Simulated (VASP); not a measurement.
VASP runs on PbI2 (space group P-3m1) share one base input (PBE GGA, plane waves, VASP's PBE PAW potentials (set 64)) and change the settings named in each case.

POSCAR:
```
PbI2
1.0
  4.5997740000   0.0000000000   0.0000000000
 -2.2998870000   3.9835220000   0.0000000000
  0.0000000000   0.0000000000   7.2367100000
Pb I
1 2
Cartesian
  0.0000000000   0.0000000000   0.0000000000
  2.2998892999   1.3278393388   5.3620402745
 -0.0000022999   2.6556826612   1.8746697255
```

**INCAR**
```
NELM=100   ! most electronic steps
SYSTEM=PbI2
LCHARG=.FALSE.
ISIF=2   ! forces and stress, cell fixed
LWAVE=.FALSE.
EDIFF=1E-6   ! SCF stop (eV)
GGA=PE
ALGO=Normal   ! blocked Davidson
LREAL=.FALSE.   ! projection in real space or not
LASPH=.TRUE.   ! aspherical one-centre terms
PREC=Accurate
SIGMA=0.01
ENCUT=300
LMAXMIX=4   ! l cut-off of mixed one-centre charges
ISMEAR=0
```

KPOINTS:
```
Regular mesh
0
Gamma
  7 7 4
```

POTCAR, in this order: Pb_d I (PBE.64 set). Program: vasp_std.

```csv
change,E(σ→0) (eV/atom),pressure (GPa)
base run,-2.8658,0.58
GGA = PS,-3.1091,…
"GGA_COMPAT = .FALSE., LNONCOLLINEAR = .TRUE., LSORBIT = .TRUE., MAGMOM = 0.0 0.0 0.0 0.0 0.0 0.0 0.0 0.0 0.0, program vasp_ncl",-3.0858,…
KPOINTS 4×4×2 Γ-centred mesh,-2.8636,0.60
```

Problem. Complete the blanks.

Solution. 
- GGA = PS, pressure (GPa): -0.98
- GGA_COMPAT = .FALSE., LNONCOLLINEAR = .TRUE., LSORBIT = .TRUE., MAGMOM = 0.0 0.0 0.0 0.0 0.0 0.0 0.0 0.0 0.0, program vasp_ncl, pressure (GPa): 0.59

Energies of different potentials or functionals have different zeros.  Unless said otherwise, spin-orbit coupling is left out, though it shifts the bands of the heavy elements here. At 300 eV the pressure can carry a Pulay error.

Left out are runs that ran out of time, are held back, or changed the cell or the kind of run, fixed moments of cells without a moment, rows past the twelfth, gaps on odd meshes, pressures of charged cells and columns that move by less than the noise.

The structure comes from a computed database's PbI2 entry; how it stands against other phases isn't given here. The cell was not relaxed at this level, its lattice was scaled by up to 2.5 %.
